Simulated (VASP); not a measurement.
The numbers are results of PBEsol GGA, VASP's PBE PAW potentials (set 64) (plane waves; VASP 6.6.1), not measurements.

Input for VASP

File POSCAR:
```
GeF2
1
    0.0000000000     2.6814252362     2.6814252362
    2.6814252362    -0.0000000000     2.6814252362
    2.6814252362     2.6814252362     0.0000000000
Ge F
1 2
Direct
  0.0000000000   0.0000000000   0.0000000000
  0.2500000000   0.2500000000   0.2500000000
  0.7500000000   0.7500000000   0.7500000000
```

### INCAR
```
SYSTEM = GeF2
PREC = Accurate
ENCUT = 600
EDIFF = 1E-7
NELM = 100
ALGO = Normal
LREAL = .FALSE.
LASPH = .TRUE.
ISMEAR = 0
SIGMA = 0.05
GGA = PS
LMAXMIX = 4
LWAVE = .FALSE.
LCHARG = .FALSE.
ISIF = 3
IBRION = 2
NSW = 40
EDIFFG = -0.01
PSTRESS = 50
```

**KPOINTS**
```
K-points
0
Gamma
 6 6 6
```

POTCAR, in this order: Ge_d F (PBE.64 set). Program: vasp_std.

Q: Predict the energy per atom (σ→0, without the pV term), band gap (on the k-mesh).

A: 
```
Property                           Value
------------------------  --------------
energy per atom (σ→0)     -4.845 eV/atom
band gap (on the k-mesh)         3.68 eV
```

**OSZICAR**
```
...
DAV:   7    -0.145408028512E+02    0.11839E-01   -0.25175E-01   584   0.392E+00    0.127E+00
DAV:   8    -0.145363304210E+02    0.44724E-02   -0.54132E-02   650   0.295E+00    0.310E-01
DAV:   9    -0.145354520236E+02    0.87840E-03   -0.93525E-03   734   0.128E+00    0.779E-02
DAV:  10    -0.145359932078E+02   -0.54118E-03   -0.84576E-04   670   0.433E-01    0.223E-02
DAV:  11    -0.145359944587E+02   -0.12509E-05   -0.44294E-05   646   0.975E-02    0.646E-03
DAV:  12    -0.145360004754E+02   -0.60167E-05   -0.10590E-05   586   0.347E-02    0.126E-03
DAV:  13    -0.145360005505E+02   -0.75082E-07   -0.40202E-07   618   0.641E-03
   1 F= -.13332666E+02 E0= -.13332666E+02  d E =-.133327E+02
```

The structure was generated: GeF2 was put into the fluorite type (Fm-3m), which need not be its known phase. It was relaxed first under an external pressure of 5 GPa. With PSTRESS set, F and E0 in the last line of OSZICAR are enthalpies, which include the pV term; the energy per atom in the table leaves it out.
